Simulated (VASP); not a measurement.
# TiGe (F-43m) in VASP: a series of runs

The runs below take TiGe through single point, relaxation of cell and atoms, with PBEsol.

Program: VASP 6.6.1. These are calculated values, not measurements. Logs are shortened: lines on timing, memory, paths and dates and some standing lists are left out, and cuts for length are marked.

**1. The crystal as given**

It takes space group F-43m (No. 216, cubic). Conventional cell: a = 5.762 Å, b = 5.762 Å, c = 5.762 Å, α = 90.00°, β = 90.00°, γ = 90.00°. Around Ti (site symmetry -43m) lie 4 Ge at 2.49 Å. Around Ge (site symmetry -43m) lie 4 Ti at 2.49 Å.

The cell comes from a database or a generator and needn't be the stable form of this composition.

**2. Single point, PBEsol**

Contents of INCAR:

```
SYSTEM = TiGe
PREC = Accurate
ENCUT = 520
EDIFF = 1E-6
ISMEAR = 0
SIGMA = 0.01
LREAL = .FALSE.
LASPH = .TRUE.
NELM = 100
ALGO = Normal
ISIF = 2
LWAVE = .FALSE.
LCHARG = .FALSE.
GGA = PS
NBANDS = 20
```

Contents of KPOINTS:

```
regular mesh
0
G
  10 10 10
  0 0 0
```

Contents of POSCAR:

```
TiGe
1.0
    0.0000000000      2.8808131461      2.8808131461
    2.8808131461      0.0000000000      2.8808131461
    2.8808131461      2.8808131461      0.0000000000
Ti Ge
1 1
Direct
    0.0000000000      0.0000000000      0.0000000000
    0.2500000000      0.2500000000      0.2500000000
```

Potentials or basis: VASP PAW PBE potentials, release 64 (Ti_sv, Ge_d).

Launch:

```sh
$ cat potpaw_PBE.64/Ti_sv/POTCAR potpaw_PBE.64/Ge_d/POTCAR > POTCAR
$ mpirun -np 1 vasp_std > vasp.out
```

OUTCAR:

```text
SYSTEM = TiGe
   PREC = Accurate
   ENCUT = 520
   EDIFF = 1E-6
   ISMEAR = 0
   LREAL = .FALSE.
   LASPH = .TRUE.
   NELM = 100
   ISIF = 2
   GGA = PS

 ion  position               nearest neighbor table
   1  0.000  0.000  0.000-   2 2.49   2 2.49   2 2.49   2 2.49
   2  0.250  0.250  0.250-   1 2.49   1 2.49   1 2.49   1 2.49

  LATTYP: Found a face centered cubic cell.
 ALAT       =     5.7616262922

  Lattice vectors:

 A1 = (   0.0000000000,   2.8808131461,   2.8808131461)
 A2 = (   2.8808131461,   0.0000000000,   2.8808131461)
 A3 = (   2.8808131461,   2.8808131461,   0.0000000000)

Analysis of symmetry for initial positions (statically):
=====================================================================
 Subroutine PRICEL returns:
 Original cell was already a primitive cell.

 Routine SETGRP: Setting up the symmetry group for a
 face centered cubic supercell.

 Subroutine GETGRP returns: Found 24 space group operations
 (whereof 24 operations were pure point group operations)
 out of a pool of 48 trial point group operations.

The static configuration has the point symmetry T_d .

Analysis of symmetry for dynamics (positions and initial velocities):
=====================================================================
 Subroutine PRICEL returns:
 Original cell was already a primitive cell.

 Routine SETGRP: Setting up the symmetry group for a
 face centered cubic supercell.

 Subroutine GETGRP returns: Found 24 space group operations
 (whereof 24 operations were pure point group operations)
 out of a pool of 48 trial point group operations.

The dynamic configuration has the point symmetry T_d .

 Subroutine INISYM returns: Found 24 space group operations
 (whereof 24 operations are pure point group operations),
 and found     1 'primitive' translations

----------------------------------------------------------------------------------------

                                     Primitive cell

  volume of cell :      47.8162

  direct lattice vectors                    reciprocal lattice vectors
     0.000000000  2.880813146  2.880813146    -0.173562107  0.173562107  0.173562107
     2.880813146  0.000000000  2.880813146     0.173562107 -0.173562107  0.173562107
     2.880813146  2.880813146  0.000000000     0.173562107  0.173562107 -0.173562107

  length of vectors
     4.074085022  4.074085022  4.074085022     0.300618388  0.300618388  0.300618388

  position of ions in fractional coordinates (direct lattice)
     0.000000000  0.000000000  0.000000000
     0.250000000  0.250000000  0.250000000

  ion indices of the primitive-cell ions
   primitive index   ion index
                 1           1
                 2           2

----------------------------------------------------------------------------------------

 KPOINTS: regular mesh

Automatic generation of k-mesh.
 Grid dimensions read from file:
 generate k-points for:   10   10   10

 Generating k-lattice:

  Cartesian coordinates                     Fractional coordinates (reciprocal lattice)
    -0.017356211  0.017356211  0.017356211     0.100000000  0.000000000  0.000000000
     0.017356211 -0.017356211  0.017356211     0.000000000  0.100000000  0.000000000
     0.017356211  0.017356211 -0.017356211     0.000000000  0.000000000  0.100000000

  Length of vectors
     0.030061839  0.030061839  0.030061839

  Shift w.r.t. Gamma in fractional coordinates (k-lattice)
     0.000000000  0.000000000  0.000000000

 Subroutine IBZKPT returns following result:
 ===========================================

 Found     47 irreducible k-points:

 Following reciprocal coordinates:
            Coordinates               Weight
  0.000000  0.000000  0.000000      1.000000
  0.100000  0.000000  0.000000      8.000000
  0.200000  0.000000  0.000000      8.000000
  0.300000  0.000000  0.000000      8.000000
  0.400000  0.000000  0.000000      8.000000
  0.500000  0.000000  0.000000      4.000000
[... 16 lines left out ...]
  0.300000  0.300000  0.000000      6.000000
  0.400000  0.300000  0.000000     24.000000
 [... further k-points ...]
   k-points           NKPTS =     47   k-points in BZ     NKDIM =     47   number of bands    NBANDS=     20
   number of dos      NEDOS =    301   number of ions     NIONS =      2
   total plane-waves  NPLWV =  27000
   dimension x,y,z NGX =    30 NGY =   30 NGZ =   30
   dimension x,y,z NGXF=    60 NGYF=   60 NGZF=   60
   ions per type =               1   1
   NGX,Y,Z   is equivalent  to a cutoff of  12.24, 12.24, 12.24 a.u.
   NGXF,Y,Z  is equivalent  to a cutoff of  24.48, 24.48, 24.48 a.u.
 SYSTEM =  TiGe
   PREC   = accura    normal or accurate (medium, high low for compatibility)
   ISTART =      0    job   : 0-new  1-cont  2-samecut
   ICHARG =      2    charge: 1-file 2-atom 10-const
   ISPIN  =      1    spin polarized calculation?
   LNONCOLLINEAR =      F non collinear calculations
   LSORBIT =      F    spin-orbit coupling
   LASPH  =      T    aspherical Exc in radial PAW
   ENCUT  =  520.0 eV  38.22 Ry    6.18 a.u.   7.58  7.58  7.58*2*pi/ulx,y,z
   NELM   =    100;   NELMIN=  2; NELMDL= -5     # of ELM steps
   EDIFF  = 0.1E-05   stopping-criterion for ELM
   LREAL  =      F    real-space projection
   EDIFFG = 0.1E-04   stopping-criterion for IOM
   NSW    =      0    number of steps for IOM
   IBRION =     -1    ionic relax: 0-MD 1-quasi-New 2-CG
   NFREE  =      0    steps in history (QN), initial steepest desc. (CG)
   ISIF   =      2    stress and relaxation
   ISYM   =      2    0-nonsym 1-usesym 2-fastsym
   POTIM  = 0.5000    time-step for ionic-motion
   TEBEG  =    0.0;   TEEND  =   0.0 temperature during run
   PSTRESS=    0.0 pullay stress
   NELECT =      26.0000    total number of electrons
   NUPDOWN=      -1.0000    fix difference up-down
   EMIN   =  10.00;   EMAX   =-10.00  energy-range for DOS
   EFERMI =   0.00;   METHOD = LEGACY
   ISMEAR =     0;   SIGMA  =   0.01  broadening in eV -4-tet -1-fermi 0-gaus
   EFERMI_NEDOS =   21; number of points for ismear=-14 and -15
   IALGO  =     38    algorithm
   IMIX   =      4    mixing-type and parameters
     AMIX     =   0.40;   BMIX     =  1.00
     AMIX_MAG =   1.60;   BMIX_MAG =  1.00
  volume/ion in A,a.u.               =      23.91       161.34
  Fermi-wavevector in a.u.,A,eV,Ry     =   1.336208  2.525068 24.292561  1.785453
  Thomas-Fermi vector in A             =   2.464853
   LORBIT       =      0    0 simple, 1 ext, 2 COOP (PROOUT), +10 PAW based schemes
   GGA     = PS    functional components
   LHFCALC =     F    Hartree Fock is set to
   AEXX    =    0.0000 exact exchange contribution
   IVDW    =     0    specifies the selected vdW correction
   LEPSILON=     F    determine dielectric tensor
   LRPA    =     F    only Hartree local field effects (RPA)
 non-spin polarized calculation
 Gauss-broadening in eV      SIGMA  =   0.01
  energy-cutoff  :      520.00
  volume of cell :       47.82
 maximum number of plane-waves:      1308
   NGX = 15   NGY = 15   NGZ = 15

 number of electron      25.9999982 magnetization

 Free energy of the ion-electron system (eV)
  ---------------------------------------------------
  ext. energy  EPLUGINS =         0.00000000
  ---------------------------------------------------
  free energy    TOTEN  =       -12.32348701 eV

  energy without entropy =      -12.32348701  energy(sigma->0) =      -12.32348701

 E-fermi :   3.9556     XC(G=0):  -9.8944

 val. band max:        3.8832473609   @ k =   0.5000   0.5000   0.0000
 cond. band min:       4.0351972853   @ k =   0.5000   0.5000   0.0000
 fundamental gap:      0.1519499244
 Fermi energy:         3.9555747745

 k-point     1 :       0.0000    0.0000    0.0000
  band No.  band energies     occupation
      1     -52.8744      2.00000
      2     -29.2323      2.00000
      3     -29.2323      2.00000
      4     -29.2323      2.00000
      5     -19.0531      2.00000
      6     -19.0531      2.00000
[... 12 lines left out ...]
     19      10.3080      0.00000
     20      12.2956      0.00000

 k-point     2 :       0.1000    0.0000    0.0000
  band No.  band energies     occupation
      1     -52.8743      2.00000
      2     -29.2342      2.00000
      3     -29.2326      2.00000
      4     -29.2326      2.00000
      5     -19.0540      2.00000
      6     -19.0534      2.00000
[... 12 lines left out ...]
     19      10.0582      0.00000
     20      12.5033      0.00000

 k-point     3 :       0.2000    0.0000    0.0000
  band No.  band energies     occupation
      1     -52.8740      2.00000
      2     -29.2392      2.00000
      3     -29.2332      2.00000
      4     -29.2332      2.00000
      5     -19.0564      2.00000
      6     -19.0539      2.00000
[... 12 lines left out ...]
     19      10.0950      0.00000
     20      12.6877      0.00000

 k-point     4 :       0.3000    0.0000    0.0000
  band No.  band energies     occupation
      1     -52.8736      2.00000
      2     -29.2453      2.00000
      3     -29.2340      2.00000
      4     -29.2340      2.00000
      5     -19.0593      2.00000
      6     -19.0544      2.00000
[... 12 lines left out ...]
     19      10.2627      0.00000
     20      13.0714      0.00000

 k-point     5 :       0.4000    0.0000    0.0000
  band No.  band energies     occupation
      1     -52.8732      2.00000
      2     -29.2502      2.00000
      3     -29.2347      2.00000
      4     -29.2347      2.00000
      5     -19.0618      2.00000
      6     -19.0546      2.00000
[... 12 lines left out ...]
     19      10.2029      0.00000
     20      13.0740      0.00000
[... 353 lines left out ...]
      6     -19.0569      2.00000
[... 12 lines left out ...]
     19      11.0607      0.00000
     20      12.7668      0.00000

 k-point    22 :      -0.2000    0.2000    0.0000
  band No.  band energies     occupation
      1     -52.8734      2.00000
      2     -29.2444      2.00000
      3     -29.2376      2.00000
      4     -29.2340      2.00000
      5     -19.0591      2.00000
      6     -19.0556      2.00000
[... 12 lines left out ...]
     19      11.4224      0.00000
     20      12.0972      0.00000

 k-point    23 :       0.3000    0.3000    0.0000
  band No.  band energies     occupation
      1     -52.8733      2.00000
      2     -29.2455      2.00000
      3     -29.2366      2.00000
      4     -29.2366      2.00000
      5     -19.0617      2.00000
      6     -19.0546      2.00000
[... 12 lines left out ...]
     19      10.0356      0.00000
     20      11.4954      0.00000

 k-point    24 :       0.4000    0.3000    0.0000
  band No.  band energies     occupation
      1     -52.8730      2.00000
      2     -29.2482      2.00000
      3     -29.2380      2.00000
      4     -29.2373      2.00000
      5     -19.0629      2.00000
      6     -19.0555      2.00000
[... 12 lines left out ...]
     19      10.3356      0.00000
     20      11.6120      0.00000

 [... further k-points ...]

------------------------ aborting loop because EDIFF is reached ----------------------------------------

  FORCE on cell =-STRESS in cart. coord.  units (eV):
  Direction    XX          YY          ZZ          XY          YZ          ZX
  --------------------------------------------------------------------------------------
  -------------------------------------------------------------------------------------
  Total        0.0287117      0.0287117      0.0287117     -0.0000000     -0.0000000      0.0000000
  in kB        0.9620419      0.9620419      0.9620419     -0.0000000     -0.0000000      0.0000000
  external PRESSURE =       0.9620419 kB  Pullay stress =       0.0000000 kB

 VOLUME and BASIS-vectors are now :
 -----------------------------------------------------------------------------
  energy-cutoff  :      520.00
  volume of cell :       47.82
      direct lattice vectors                 reciprocal lattice vectors
     0.000000000  2.880813146  2.880813146    -0.173562107  0.173562107  0.173562107
     2.880813146  0.000000000  2.880813146     0.173562107 -0.173562107  0.173562107
     2.880813146  2.880813146  0.000000000     0.173562107  0.173562107 -0.173562107

 POSITION                                       TOTAL-FORCE (eV/Angst)
 -----------------------------------------------------------------------------------
      0.00000      0.00000      0.00000        -0.000000     -0.000000     -0.000000
      1.44041      1.44041      1.44041         0.000000      0.000000      0.000000
 -----------------------------------------------------------------------------------
    total drift:                               -0.000001     -0.000001     -0.000001

  FREE ENERGIE OF THE ION-ELECTRON SYSTEM (eV)
  ---------------------------------------------------
  free  energy   TOTEN  =       -12.3234870134 eV

  energy  without entropy=      -12.3234870134  energy(sigma->0) =      -12.32348701
```

Wall time 37 s (1 thread of Intel Xeon Platinum 8488C (Sapphire Rapids), shared host); peak memory 0.19 GiB.

Results:

| Item | Value |
| --- | --- |
| Free energy | -12.3235 eV |
| Pressure | 0.1 GPa |
| Band gap on the k mesh | 0.15 eV, direct |

Caveat: the PAW data sets were made with another functional, which shifts forces and pressure a little.

**3. Relaxation of cell and atoms, PBEsol**

Contents of INCAR:

```
  PREC = Accurate
  ENCUT = 600
  EDIFF = 1E-7
  ISMEAR = 0
  SIGMA = 0.01
  LREAL = F
  LASPH = T
  NELM = 100
  ALGO = Normal
  ISIF = 3
  LWAVE = F
  LCHARG = F
  GGA = PS
  IBRION = 2
  NSW = 100
  EDIFFG = -0.005
```

Contents of KPOINTS:

```
Automatic mesh
0
Gamma
  10 10 10
```

POSCAR is that of step 2.

Potentials or basis: VASP PAW PBE potentials, release 64 (Ti_sv, Ge_d).

Launch:

```sh
$ cat potpaw_PBE.64/Ti_sv/POTCAR potpaw_PBE.64/Ge_d/POTCAR > POTCAR
$ mpirun -np 1 vasp_std > vasp.out
```

OUTCAR:

```text
PREC = Accurate
   ENCUT = 600
   EDIFF = 1E-7
   ISMEAR = 0
   LREAL = F
   LASPH = T
   NELM = 100
   ISIF = 3
   GGA = PS
   IBRION = 2
   NSW = 100
   EDIFFG = -0.005

 ion  position               nearest neighbor table
   1  0.000  0.000  0.000-   2 2.49   2 2.49   2 2.49   2 2.49
   2  0.250  0.250  0.250-   1 2.49   1 2.49   1 2.49   1 2.49

  LATTYP: Found a face centered cubic cell.
 ALAT       =     5.7616262922

[... 673 lines left out ...]

  FORCE on cell =-STRESS in cart. coord.  units (eV):
  Direction    XX          YY          ZZ          XY          YZ          ZX
  --------------------------------------------------------------------------------------
  -------------------------------------------------------------------------------------
  Total        0.0092880      0.0092880      0.0092880     -0.0000000     -0.0000000      0.0000000
  in kB        0.3112112      0.3112112      0.3112112     -0.0000000     -0.0000000      0.0000000
  external PRESSURE =       0.3112112 kB  Pullay stress =       0.0000000 kB

 VOLUME and BASIS-vectors are now :
 -----------------------------------------------------------------------------
  energy-cutoff  :      600.00
  volume of cell :       47.82
      direct lattice vectors                 reciprocal lattice vectors
     0.000000000  2.880813146  2.880813146    -0.173562107  0.173562107  0.173562107
     2.880813146  0.000000000  2.880813146     0.173562107 -0.173562107  0.173562107
     2.880813146  2.880813146  0.000000000     0.173562107  0.173562107 -0.173562107

 POSITION                                       TOTAL-FORCE (eV/Angst)
 -----------------------------------------------------------------------------------
      0.00000      0.00000      0.00000        -0.000000     -0.000000     -0.000000
      1.44041      1.44041      1.44041         0.000000      0.000000      0.000000
 -----------------------------------------------------------------------------------
    total drift:                               -0.000000     -0.000000     -0.000000

  FREE ENERGIE OF THE ION-ELECTRON SYSTEM (eV)
  ---------------------------------------------------
  free  energy   TOTEN  =       -12.3235863065 eV

  energy  without entropy=      -12.3235863065  energy(sigma->0) =      -12.32358631

 reached required accuracy - stopping structural energy minimisation
```

CONTCAR:

```text
TiGe
   1.00000000000000
     0.0000000000000000    2.8808131460999999    2.8808131460999999
     2.8808131460999999    0.0000000000000000    2.8808131460999999
     2.8808131460999999    2.8808131460999999    0.0000000000000000
  Ti              Ge
     1     1
Direct
     0.0000000000000000    0.0000000000000000    0.0000000000000000
     0.2500000000000000    0.2500000000000000    0.2500000000000000

  0.00000000E+00  0.00000000E+00  0.00000000E+00
  0.00000000E+00  0.00000000E+00  0.00000000E+00
```

Run time: 47 s. Hardware: 1 thread of Intel Xeon Platinum 8488C (Sapphire Rapids), shared host; peak memory 0.22 GiB.

What came out:

```yaml
Free_energy: -12.3236 eV
Pressure_after_relaxing: 0.0 GPa
Band_gap_on_the_k_mesh: 0.15 eV, direct
```

Final structure:
```
Ti Ge
1.0
     0.00000    2.88081    2.88081
     2.88081    0.00000    2.88081
     2.88081    2.88081    0.00000
Ti Ge
1 1
Direct
  0.00000 0.00000 0.00000
  0.25000 0.25000 0.25000
```

Caveat: the relaxation stopped at its first step, so nothing moved; the PAW data sets were made with another functional, which shifts forces and pressure a little.

[end of part 1 of 2]
